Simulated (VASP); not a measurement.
Consider the following.

```xyz
2
Lattice="2.8098 0.0000 0.0000 0.0000 2.7279 0.0000 0.0000 0.0000 3.8698" Properties=species:S:1:pos:R:3 pbc="T T T"
Fe     0.0000     0.0000     0.0000
Pt     1.4049     1.3640     1.9349
```
Starting moments (μB, in the order of the record's atoms Fe Pt): 2.9 0.3.

Computed with PBE GGA, VASP's PBE PAW potentials (set 64) (plane waves; VASP 6.6.1). Settings: 480 eV cut-off, 12×12×10 Γ-centred mesh, first-order Methfessel-Paxton smearing of 0.10 eV, potentials Fe Pt.

Give the stress tensor in GPa (positive for a compressed cell).

```
-12.46    0.00    0.00
  0.00   -5.35    0.00
  0.00    0.00  -11.25
```
The pressure is its mean diagonal, -9.69 GPa.

The compound is FePt in the L1_0 structure. This cell was strained or had an atom moved on purpose.
